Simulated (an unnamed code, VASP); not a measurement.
# ZrSe2: VASP beside the unnamed code, part 3 of 3

Aim: how closely do two programs agree when they are given the same cell, functional and k mesh? The cell is taken from a series of runs on this material, whose earlier steps may have relaxed, scaled, displaced or heated it; both programs get it as it stands.

VASP 6.6.1 and the unnamed code.

So far: The structure; the unnamed code: zone-centre phonons, PBE, pair 1; VASP: zone-centre phonons, PBE, pair 1; Comparison.

## 5. The unnamed code: zone-centre phonons, PBE, pair 2

Level of this step: the unnamed code beside VASP: Kohn-Sham DFT, plane waves, PBE (unnamed code).

Second derivatives magnify differences that forces hide, and they need a tight electronic threshold.

The cell is taken from a series of runs on this material, whose earlier steps may have relaxed, scaled, displaced or heated it; both programs get it as it stands.

input.yaml

```yaml
crystal:
  lattice:
    - [3.7988919932, 0.0, 0.0]
    - [-1.8994459966, 3.2241382329, 0.0]
    - [0.0, 0.0, 29.9272]
  atoms:
    - { symbol: Zr, position: [0.0, 0.0, 0.3341441899] }
    - { symbol: Se, position: [0.33503184, 0.6700636801, 0.3875858713] }
    - { symbol: Se, position: [0.66496816, 0.3299363199, 0.2807025085] }
  periodic: [true, true, false]
kpoints:
  mp_grid: { grid: [12, 12, 1] }
hamiltonian:
  xc: pbe
  pseudopotentials: { kind: paw, paw: { folder: soft_1 } }
scf:
  occupations: { method: fixed }
output:
  eigenvalues: true
phonons:
  method: dfpt
```

Run with:

```
$ dft run input.yaml --threads 4 --pin off --max-ram 16384MiB --backend cpu --events-out ev --progress --plain --runs-dir out
```

Numbers of over 12 decimals in the logs are rounded to 6 here.

The program printed:

```text
[...]
Crystal: 3 atoms, lattice volume = 366.553 Å³
Basis set: ecut = 420 eV, 7201 PW (Γ), exchange–correlation on 54×54×432 points (8 copies of the dense FFT grid, shifted against one another)
Bands: 27, of which v1, the nominal top of the filled ones, is band 22 counted from 1 (21 counted from 0)
Symmetry: 4 space group operations
[...]
k-point 2: bands = [... 18 lower, -7.9631, -7.1120, -6.3121, -6.2853, -4.4508, -3.7216, -3.4415, -1.9373, ... 1 higher]
  k-point 42: bands = [... 18 lower, -8.1972, -7.9407, -7.8759, -7.0554, -3.8540, -3.4677, -2.8170, -1.6849, ... 1 higher]
[...]
ASR residual: 1.025e-4 → 0.000e0 eV/Å²; symmetrization residual: 1.276e-5 eV/Å²
[...]
ASR residual per site (eV/Å²): 3.48e-5 1.02e-4 7.63e-5
  Γ frequencies (cm⁻¹): 0.00 0.00 0.00 94.98 96.25 139.01 139.87 186.25 254.68
[...]
[key lines of the parts left out:]
SCF converged after 10 iterations
Free energy (F): -15126.096505 eV
Fermi energy:    -5.469676 eV
```

Wall time 54 s (4 threads of AMD EPYC 9R45 (Zen 5), shared host); peak memory 1.8 GiB.

## 6. VASP: zone-centre phonons, PBE, pair 2

The same cell, functional and mesh now go to VASP, with its own data sets.

INCAR

```
SYSTEM = ZrSe2
PREC = Accurate
ENCUT = 500
EDIFF = 1E-08
NELM = 120
ISMEAR = 0
SIGMA = 0.01
LREAL = .FALSE.
ALGO = Normal
GGA = PE
NBANDS = 18
LASPH = .TRUE.
LORBIT = 11
LWAVE = .FALSE.
LCHARG = .FALSE.
ISIF = 2
IBRION = 8
GGA_COMPAT = .FALSE.
EFERMI = MIDGAP
NELMDL = -8
KPAR = 2
```

POSCAR

```
ZrSe2
1.0
    3.7988919932      0.0000000000      0.0000000000
   -1.8994459966      3.2241382329      0.0000000000
    0.0000000000      0.0000000000     29.9272000000
Zr Se
1 2
Direct
    0.0000000000      0.0000000000      0.3341441899
    0.3350318400      0.6700636801      0.3875858713
    0.6649681600      0.3299363199      0.2807025085
```

KPOINTS

```
Automatic mesh
0
Gamma
12 12 1
0 0 0
```

The projector-augmented-wave data sets are Zr_sv and Se (PBE family, release 64).

Run with:

```
$ mpirun -np 2 vasp_std
```

The program printed:

```text
[... set-up lines as in an earlier step ...]
 entering main loop
       N       E                     dE             d eps       ncg     rms          rms(c)
DAV:   1     0.156457739012E+03    0.15646E+03   -0.96898E+03  2036   0.926E+02
DAV:   2    -0.166063868661E+01   -0.15812E+03   -0.15498E+03  2118   0.206E+02
DAV:   3    -0.204591631156E+02   -0.18799E+02   -0.18756E+02  2774   0.641E+01
DAV:   4    -0.212049087974E+02   -0.74575E+00   -0.74456E+00  2304   0.104E+01
[...]
DAV:  27    -0.195840904556E+02   -0.33600E-07    0.12397E-09  1368   0.352E-05    0.111E-05
DAV:  28    -0.195840904679E+02   -0.12266E-07    0.13109E-09  1222   0.235E-05    0.298E-06
DAV:  29    -0.195840904698E+02   -0.19468E-08    0.13496E-09  1064   0.931E-06
   1 F= -.19584090E+02 E0= -.19584090E+02  d E =-.255056-107
 Linear response reoptimize wavefunctions to high precision
DAV:   1    -0.195840904715E+02   -0.16462E-08    0.13514E-09  1262   0.641E-06
DAV:   2    -0.195840904715E+02   -0.72760E-11    0.13610E-09  1028   0.205E-06
[...]
RMM:  16    -0.800108069925E-01   -0.24417E-07   -0.10884E-07  4187   0.638E-05    0.416E-06
RMM:  17    -0.800108015865E-01    0.54061E-08    0.14604E-07  4118   0.503E-05    0.231E-06
RMM:  18    -0.800108033957E-01   -0.18093E-08   -0.37536E-08  3902   0.445E-05    0.223E-06
 first order change of Fermi-energy  -0.10775E+00
 force on displaced ion       2 direction 2 :  -0.000  -3.351  -0.197
 Linear response progress:
  Degree of freedom:   6/  6
       N       E                     dE             d eps       ncg     rms          rms(c)
RMM:   1    -0.124331272917E+00   -0.12433E+00   -0.10830E-02  3940   0.130E+00
RMM:   2    -0.116520921749E+00    0.78104E-02   -0.68286E-03  3046   0.389E-01    0.156E-01
RMM:   3    -0.116586002392E+00   -0.65081E-04   -0.71666E-04  3121   0.134E-01    0.108E-01
RMM:   4    -0.116716618776E+00   -0.13062E-03   -0.28430E-04  3409   0.707E-02    0.325E-02
[...]
RMM:  18    -0.116737394177E+00   -0.20132E-07    0.21167E-07  3672   0.599E-05    0.200E-06
RMM:  19    -0.116737404706E+00   -0.10529E-07    0.30559E-07  3870   0.510E-05    0.109E-06
RMM:  20    -0.116737406678E+00   -0.19718E-08    0.85604E-08  3713   0.467E-05    0.612E-07
 first order change of Fermi-energy  -0.11592E+00
 force on displaced ion       2 direction 3 :   0.000  -0.180  -8.509
 Linear response finished
```

OUTCAR, selected parts (step 6):

```text
  Total        0.2629647      1.0677565      0.0452560      0.0000000      0.0017622      0.0000000
  in kB        1.1494004      4.6670894      0.1978110      0.0000000      0.0077023      0.0000000
  external PRESSURE =       2.0047669 kB  Pullay stress =       0.0000000 kB

 POSITION                                       TOTAL-FORCE (eV/Angst)
 -----------------------------------------------------------------------------------
      0.00000      0.00000     10.00000         0.000000      0.000000      0.000000
     -0.00000      2.16038     11.59936        -0.000000      0.000592      0.017321
      1.89945      1.06376      8.40064         0.000000     -0.000592     -0.017321
 -----------------------------------------------------------------------------------
    total drift:                                0.000000      0.000001      0.000008

[... 1 part as in an earlier step ...]

[... 1 further part left out ...]
```

## 7. Side by side

What differs besides the data sets and the points named for the pairs above, as far as they apply: the data sets hold 44 valence electrons in the unnamed code (on its PAW soft_1 files) and 24 in VASP. Total energies have different zeros and are not compared.

The two programs side by side:

```csv
quantity,unnamed code,VASP,difference
optical mode 1 (cm⁻¹),95.0,98.7,-3.76 %
optical mode 2 (cm⁻¹),96.2,99.1,-2.92 %
optical mode 3 (cm⁻¹),139.0,139.4,-0.30 %
optical mode 4 (cm⁻¹),139.9,140.2,-0.21 %
optical mode 5 (cm⁻¹),186.2,186.7,-0.23 %
optical mode 6 (cm⁻¹),254.7,254.9,-0.10 %
```

Modes are paired by rising frequency, not by their patterns, so a pair may set unlike modes beside each other; they are those without the splitting of longitudinal modes. Where the cell holds vacuum, a pressure given here is an average over it and none of the material.

## 8. What came out

* r.m.s. difference of the optical zone-centre modes, each program's sorted by frequency (zone-centre phonons, PBE, pair 1): 1.4 cm⁻¹
* difference in optical mode 1 (zone-centre phonons, PBE, pair 1): -2.9 %
* r.m.s. difference of the optical zone-centre modes, each program's sorted by frequency (zone-centre phonons, PBE, pair 2): 1.9 cm⁻¹
* difference in optical mode 1 (zone-centre phonons, PBE, pair 2): -3.8 %

The r.m.s. difference of the optical zone-centre modes, each program's sorted by frequency is 1.4 cm⁻¹ (zone-centre phonons, PBE, pair 1). The data sets hold unlike numbers of valence electrons (44 in the unnamed code and 24 in VASP), so part of the differences may come from the potentials. Among the rows given in per cent, the largest difference of the zone-centre phonons, PBE, pair 1 pair is in optical mode 1, -2.9 %. Among the rows given in per cent, the largest difference of the zone-centre phonons, PBE, pair 2 pair is in optical mode 1, -3.8 %. How closely two codes agree says nothing of how well the functional describes the real material.

[Lines on the potential files, build, host, timing and source positions are cut from VASP's logs without a mark.]

[Logs are printed without paths, hosts, clocks, repeated set-up lines and the standing remarks that a program may print on its own settings, such as how far it seeks lower states.]

[Hosts, paths, dates, database ids (printed as entryN), source tags and the programs' standing remarks are cut or masked in the printed files.]

[VASP runs that did not converge can be left out without a line of their own.]
